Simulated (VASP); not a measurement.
ZrGaSe: single point with PBE

The system is ZrGaSe, a slab with vacuum.

```
Ga Se Zr
1.0
     3.57824    0.00000    0.00000
     0.01616    3.57336    0.00000
     0.00000    0.00000   23.40848
Ga Se Zr
2 2 2
Cartesian
  3.5051 3.6388 15.1305
  1.6735 1.8517 14.7996
  1.7143 3.3397 11.6888
  3.5452 1.8311 9.4941
  1.7333 0.2355 8.3978
  3.5738 1.6117 12.7833
```

The cell was built by a generator and needn't be a form met in nature.

- Program: VASP 6.6.1
- Task: single point
- Functional: PBE
- Potentials or basis: VASP PAW PBE potentials, release 64 (Ga_d, Se, Zr_sv)
- Cutoff: 520 eV
- k mesh: 4 × 4 × 1
- Occupations: methfessel-paxton, width 0.15 eV
- Spin: no spin polarisation
- Dipole correction: no
- Further INCAR settings: ALGO = Normal; EDIFF = 1e-07; NBANDS = 40

- Largest force: 1.545 eV/Å
- Band gap on the k mesh: none (metal or under the smearing width)

Forces in eV/Å, atoms in the order of the input:
```
Ga  -0.237 -0.518  0.151
Ga   0.706  0.350  1.148
Se   0.549  0.606  0.062
Se  -0.182  0.579 -0.620
Zr   0.140 -0.949  0.454
Zr  -0.977 -0.068 -1.195
```

Levels at points of the mesh, in eV from the Fermi level:
```tsv
k point	band 27	band 28	band 29	band 30	band 31	band 32	band 33	band 34	band 35	band 36
(0.00, 0.00, 0.00)	-2.09	-1.82	-1.65	-1.30	-0.39	-0.20	-0.01	1.07	1.56	1.83
(0.50, 0.00, 0.00)	-3.08	-2.89	-0.96	-0.53	0.27	0.46	0.83	0.86	1.06	1.51
(0.00, 0.50, 0.00)	-3.02	-2.88	-0.84	-0.53	0.08	0.56	0.85	1.07	1.13	1.17
(0.50, 0.50, 0.00)	-4.04	-3.93	-3.55	-2.67	0.44	0.54	0.79	0.82	1.05	1.88
```

Wall time 3.9 min on 1 thread of Intel(R) Xeon(R) Platinum 8488C (Sapphire Rapids), with other jobs on the host, peak memory 0.41 GiB.

Caveat: the k mesh is coarse (spacing up to 0.44 Å⁻¹), so the values aren't converged.
